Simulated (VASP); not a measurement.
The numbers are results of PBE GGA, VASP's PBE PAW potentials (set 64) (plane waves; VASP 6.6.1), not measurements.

VASP ran on this input.

KPOINTS:
```
Automatic mesh
0
Gamma
4 4 1
0 0 0
```

INCAR:
```
ALGO  =  Normal
DIPOL  =  0.5 0.5 0.5
EDIFF  =  1E-6
ENCUT  =  450
GGA  =  PE
IDIPOL  =  3
ISMEAR  =  0
ISPIN  =  2
LASPH  =  T
LCHARG  =  F
LDIPOL  =  T
LMAXMIX  =  4
LORBIT  =  11
LREAL  =  Auto
LVHAR  =  T
LWAVE  =  F
MAGMOM  =  37*0.0270
NELM  =  100
NELMIN  =  4
NUPDOWN  =  1
PREC  =  Normal
SIGMA  =  0.05
SYMPREC  =  1E-4
SYSTEM  =  Ge(111) with 1 Br
```

**POSCAR**
```
Ge(111) with 1 Br
1
    8.1458700000     0.0000000000     0.0000000000
   -4.0729350000     7.0545300000     0.0000000000
    0.0000000000     0.0000000000    29.7179970000
Ge H Br
32 4 1
Direct
  0.0000899634   0.9999100366   0.3060351199
  0.1664105906   0.3332047953   0.3328935863
  0.1664300822   0.3332145411   0.4166109934
  0.3335013572   0.1670037144   0.4448924404
  0.3326897007   0.1653804015   0.5291683089
  0.9991075043   0.0008924957   0.5576275060
  0.9962772653   0.0037227347   0.6423938924
  0.1702130161   0.3351060081   0.6711270919
  0.0000899634   0.5001799268   0.3060351199
  0.1666670000   0.8333330000   0.3328534241
  0.1666670000   0.8333330000   0.4165618031
  0.3335013572   0.6664986428   0.4448924404
  0.3326897007   0.6673102993   0.5291683089
  0.9991075043   0.4982150085   0.5576275060
  0.9962772653   0.4925545306   0.6423938924
  0.1666670000   0.8333330000   0.6646736500
  0.4998200732   0.9999100366   0.3060351199
  0.6667952047   0.3332047953   0.3328935863
  0.6667854589   0.3332145411   0.4166109934
  0.8333330000   0.1666670000   0.4450134662
  0.8333330000   0.1666670000   0.5291145214
  0.5017849915   0.0008924957   0.5576275060
  0.5074454694   0.0037227347   0.6423938924
  0.6648939919   0.3351060081   0.6711270919
  0.5000000000   0.5000000000   0.3063773048
  0.6667952047   0.8335894094   0.3328935863
  0.6667854589   0.8335699178   0.4166109934
  0.8329962856   0.6664986428   0.4448924404
  0.8346195985   0.6673102993   0.5291683089
  0.5000000000   0.5000000000   0.5564796033
  0.5000000000   0.5000000000   0.6418078200
  0.6648939919   0.8297869839   0.6711270919
  0.9999537033   0.0000462967   0.2532179944
  0.9999537033   0.4999074066   0.2532179944
  0.5000925934   0.0000462967   0.2532179944
  0.5000000000   0.5000000000   0.2535861607
  0.1666670000   0.8333330000   0.7449554453
```

POTCAR, in this order: Ge H Br (PBE.64 set). Program: vasp_std. Read from the step before: WAVECAR.

The resulting files:

OSZICAR:
```
       N       E                     dE             d eps       ncg     rms          rms(c)
DAV:   1    -0.155770792591E+03   -0.15577E+03   -0.16073E-03  2176   0.168E-01    0.387E-02
DAV:   2    -0.155771215662E+03   -0.42307E-03   -0.87671E-03  2376   0.389E-01    0.658E-02
DAV:   3    -0.155770396943E+03    0.81872E-03   -0.30927E-03  2280   0.230E-01    0.432E-03
DAV:   4    -0.155770400177E+03   -0.32339E-05   -0.39895E-05  1888   0.117E-02    0.297E-03
DAV:   5    -0.155770400339E+03   -0.16208E-06   -0.22402E-06  1360   0.371E-03
   1 F= -.15577040E+03 E0= -.15576100E+03  d E =-.187982E-01  mag=     1.0000
```

### OUTCAR
```
------------------------ aborting loop because EDIFF is reached ----------------------------------------
  FORCE on cell =-STRESS in cart. coord.  units (eV):
  Direction    XX          YY          ZZ          XY          YZ          ZX
  --------------------------------------------------------------------------------------
  Total        3.4628491      3.4628488      0.4126719      0.0000000     -0.0000000      0.0000000
  in kB        3.2487707      3.2487704      0.3871599      0.0000000     -0.0000000      0.0000000
  external PRESSURE =       2.2949003 kB  Pullay stress =       0.0000000 kB
  volume of cell :     1707.75
      direct lattice vectors                 reciprocal lattice vectors
     8.145870000  0.000000000  0.000000000     0.122761596  0.070876444  0.000000000
    -4.072935000  7.054530000  0.000000000     0.000000000  0.141752888  0.000000000
     0.000000000  0.000000000 29.717997000     0.000000000  0.000000000  0.033649643
 POSITION                                       TOTAL-FORCE (eV/Angst)
 -----------------------------------------------------------------------------------
     -4.07184      7.05390      9.09475        -0.018423      0.010636      0.014789
     -0.00156      2.35060      9.89293         0.009021      0.005208      0.010767
     -0.00144      2.35067     12.38084        -0.002856     -0.001649     -0.015194
      2.03646      1.17813     13.22131        -0.000000     -0.003294      0.005529
      2.03646      1.16668     15.72582        -0.000000     -0.001992     -0.006214
      8.13496      0.00630     16.57157         0.000756     -0.000436      0.003136
      8.10038      0.02626     19.09066        -0.004946      0.002855      0.008426
      0.02167      2.36402     19.94455        -0.004259     -0.002459      0.001139
     -2.03647      3.52853      9.09475        -0.000000     -0.021273      0.014789
     -2.03646      5.87877      9.89174        -0.000000      0.000000      0.027399
     -2.03646      5.87877     12.37938        -0.000000      0.000000      0.026011
      0.00205      4.70183     13.22131        -0.002852      0.001647      0.005529
     -0.00786      4.70756     15.72582        -0.001725      0.000996     -0.006214
      6.10940      3.51467     16.57157        -0.000000      0.000873      0.003136
      6.10940      3.47474     19.09066        -0.000000     -0.005711      0.008426
     -2.03646      5.87877     19.75277        -0.000000      0.000000     -0.039015
     -0.00110      7.05390      9.09475         0.018423      0.010636      0.014789
      4.07451      2.35060      9.89293        -0.009021      0.005208      0.010767
      4.07439      2.35067     12.38084         0.002856     -0.001649     -0.015194
      6.10940      1.17576     13.22491        -0.000000      0.000000     -0.003202
      6.10940      1.17576     15.72422        -0.000000      0.000000     -0.038567
      4.08384      0.00630     16.57157        -0.000756     -0.000436      0.003136
      4.11842      0.02626     19.09066         0.004946      0.002855      0.008426
      4.05128      2.36402     19.94455         0.004259     -0.002459      0.001139
      2.03647      3.52726      9.10492        -0.000000      0.000000      0.005432
      2.03647      5.88058      9.89293         0.000000     -0.010417      0.010767
      2.03647      5.88044     12.38084        -0.000000      0.003298     -0.015194
      4.07087      4.70183     13.22131         0.002852      0.001647      0.005529
      4.08079      4.70756     15.72582         0.001725      0.000996     -0.006214
      2.03647      3.52726     16.53746        -0.000000      0.000000     -0.016520
      2.03647      3.52726     19.07324        -0.000000      0.000000      0.008938
      2.03647      5.85376     19.94455        -0.000000      0.004918      0.001139
      8.14530      0.00033      7.52513        -0.001518      0.000876     -0.009563
      6.10940      3.52661      7.52513        -0.000000     -0.001752     -0.009563
      4.07350      0.00033      7.52513         0.001518      0.000876     -0.009563
      2.03647      3.52726      7.53607        -0.000000      0.000000     -0.010482
     -2.03646      5.87877     22.13858        -0.000000      0.000000      0.001562
 -----------------------------------------------------------------------------------
    total drift:                                0.011447     -0.006610      0.045001
  FREE ENERGIE OF THE ION-ELECTRON SYSTEM (eV)
  ---------------------------------------------------
  free  energy   TOTEN  =      -155.7704003393 eV

  energy  without entropy=     -155.7516021297  energy(sigma->0) =     -155.76100123

 total charge

# of ion       s       p       d       tot
------------------------------------------
    1        1.113   1.280   0.067   2.460
    2        1.126   1.231   0.054   2.411
    3        1.134   1.211   0.054   2.398
    4        1.140   1.196   0.054   2.390
    5        1.145   1.194   0.053   2.392
    6        1.149   1.179   0.055   2.382
    7        1.146   1.193   0.054   2.392
    8        1.202   1.075   0.041   2.318
    9        1.113   1.280   0.067   2.460
   10        1.126   1.231   0.054   2.412
   11        1.135   1.206   0.054   2.396
   12        1.140   1.196   0.054   2.390
   13        1.145   1.194   0.053   2.392
   14        1.149   1.179   0.055   2.382
   15        1.146   1.193   0.054   2.392
   16        1.139   1.140   0.075   2.354
   17        1.113   1.280   0.067   2.460
   18        1.126   1.231   0.054   2.411
   19        1.134   1.211   0.054   2.398
   20        1.136   1.202   0.054   2.392
   21        1.136   1.208   0.054   2.399
   22        1.149   1.179   0.055   2.382
   23        1.146   1.193   0.054   2.392
   24        1.202   1.075   0.041   2.318
   25        1.111   1.282   0.067   2.461
   26        1.126   1.231   0.054   2.411
   27        1.134   1.211   0.054   2.398
   28        1.140   1.196   0.054   2.390
   29        1.145   1.194   0.053   2.392
   30        1.153   1.160   0.055   2.368
   31        1.143   1.189   0.054   2.386
   32        1.202   1.075   0.041   2.318
   33        0.528   0.011   0.000   0.538
   34        0.528   0.011   0.000   0.538
   35        0.528   0.011   0.000   0.538
   36        0.528   0.011   0.000   0.538
   37        1.617   3.211   0.016   4.844
--------------------------------------------------
tot         40.267  41.548   1.779  83.594

 magnetization (x)

# of ion       s       p       d       tot
------------------------------------------
    1       -0.000  -0.000  -0.000  -0.001
    2       -0.000  -0.000  -0.000  -0.000
    3        0.000   0.001  -0.000   0.001
...
```
(Selected blocks of OUTCAR.)

This is a static run at fixed atomic positions. Its electronic loop converged, and forces of up to 0.039 eV/Å remain on the atoms. The total moment of 1 μB was imposed by NUPDOWN, not found by the run.

The cell is a thin slab with vacuum, built from Ge (diamond).
